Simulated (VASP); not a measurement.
Calculation: PBEsol GGA, VASP's PBE PAW potentials (set 64) (plane waves; VASP).

The input files of a VASP run:

**INCAR**
```
SYSTEM = EuS
PREC = Accurate
ENCUT = 400
EDIFF = 1E-8
NELM = 100
ALGO = Normal
LREAL = .FALSE.
LASPH = .TRUE.
ISMEAR = 0
SIGMA = 0.01
GGA = PS
LMAXMIX = 6
LWAVE = .FALSE.
LCHARG = .FALSE.
IBRION = 8
NSW = 1
LEPSILON = .TRUE.
```

**POSCAR**
```
EuS
4.0850890
  0.0000000000   0.7071067612   0.7071067612
  0.7071067612   0.0000000000   0.7071067612
  0.7071067612   0.7071067612   0.0000000000
Eu S
1 1
Cart
  0.0000000000   0.0000000000   0.0000000000
  0.7071067612   0.7071067612   0.7071067612
```

### KPOINTS
```
Automatic mesh
0
Gamma
8 8 8
0 0 0
```

POTCAR, in this order: Eu_2 S (PBE.64 set). Program: vasp_std.

Output

OUTCAR:
```


 HEAD OF MICROSCOPIC STATIC DIELECTRIC TENSOR (INDEPENDENT PARTICLE, excluding Hartree and local field effects)
 ------------------------------------------------------
           6.221821     0.000000     0.000000
           0.000000     6.221821     0.000000
           0.000000     0.000000     6.221821
 ------------------------------------------------------

 MACROSCOPIC STATIC DIELECTRIC TENSOR (including local field effects in DFT)
 ------------------------------------------------------
           5.646914    -0.000000    -0.000000
           0.000000     5.646914    -0.000000
           0.000000     0.000000     5.646914
 ------------------------------------------------------

 PIEZOELECTRIC TENSOR (including local field effects)  for field in x, y, z        (e  Angst)
          XX          YY          ZZ          XY          YZ          ZX
  --------------------------------------------------------------------------------
  x     0.00000     0.00000     0.00000     0.00000     0.00000     0.00000
  y     0.00000     0.00000     0.00000     0.00000     0.00000     0.00000
  z     0.00000     0.00000     0.00000     0.00000     0.00000     0.00000

 PIEZOELECTRIC TENSOR (including local field effects)  for field in x, y, z        (C/m^2)
          XX          YY          ZZ          XY          YZ          ZX
  --------------------------------------------------------------------------------
  x     0.00000     0.00000     0.00000     0.00000     0.00000     0.00000
  y     0.00000     0.00000     0.00000     0.00000     0.00000     0.00000
  z     0.00000     0.00000     0.00000     0.00000     0.00000     0.00000

 BORN EFFECTIVE CHARGES (including local field effects) (in |e|, cummulative output)
 ---------------------------------------------------------------------------------
 ion    1
    1     2.57679     0.00000     0.00000
    2    -0.00000     2.57679     0.00000
    3     0.00000     0.00000     2.57679
 ion    2
    1    -2.57679    -0.00000     0.00000
    2     0.00000    -2.57679     0.00000
    3     0.00000     0.00000    -2.57679

   1 f  =    5.579532 THz    35.057232 2PiTHz  186.113147 cm-1    23.075079 meV

   2 f  =    5.579532 THz    35.057232 2PiTHz  186.113147 cm-1    23.075079 meV

   3 f  =    5.579532 THz    35.057232 2PiTHz  186.113147 cm-1    23.075079 meV

   4 f/i=    0.000866 THz     0.005438 2PiTHz    0.028871 cm-1     0.003580 meV

   5 f/i=    0.000866 THz     0.005438 2PiTHz    0.028871 cm-1     0.003580 meV

   6 f/i=    0.000866 THz     0.005438 2PiTHz    0.028871 cm-1     0.003580 meV

 MACROSCOPIC STATIC DIELECTRIC TENSOR IONIC CONTRIBUTION
 ------------------------------------------------------
           7.388011     0.000000    -0.000000
           0.000000     7.388011    -0.000000
          -0.000000    -0.000000     7.388011
 ------------------------------------------------------

 ELASTIC MODULI CONTR FROM IONIC RELAXATION (kBar)
 Direction    XX          YY          ZZ          XY          YZ          ZX
 --------------------------------------------------------------------------------
 XX           0.0000      0.0000      0.0000      0.0000      0.0000      0.0000
 YY           0.0000      0.0000      0.0000      0.0000      0.0000      0.0000
 ZZ           0.0000      0.0000      0.0000      0.0000      0.0000      0.0000
 XY           0.0000      0.0000      0.0000      0.0000      0.0000      0.0000
 YZ           0.0000      0.0000      0.0000      0.0000      0.0000      0.0000
 ZX           0.0000      0.0000      0.0000      0.0000      0.0000      0.0000
 --------------------------------------------------------------------------------

 PIEZOELECTRIC TENSOR IONIC CONTR  for field in x, y, z        (C/m^2)
          XX          YY          ZZ          XY          YZ          ZX
  --------------------------------------------------------------------------------
  x     0.00000     0.00000     0.00000     0.00000     0.00000     0.00000
  y     0.00000     0.00000     0.00000     0.00000     0.00000     0.00000
  z     0.00000     0.00000     0.00000     0.00000     0.00000     0.00000
```
(Selected blocks of OUTCAR.)

The 4f electrons are frozen in the core of the lanthanide potential, so 4f levels, which can set the real gap, and their magnetism are missing. The dielectric response may not be converged in the k-mesh; for small gaps it tends to come out too large.

The compound is EuS in the rock salt structure. It was relaxed first, which changed the volume by -9 %.
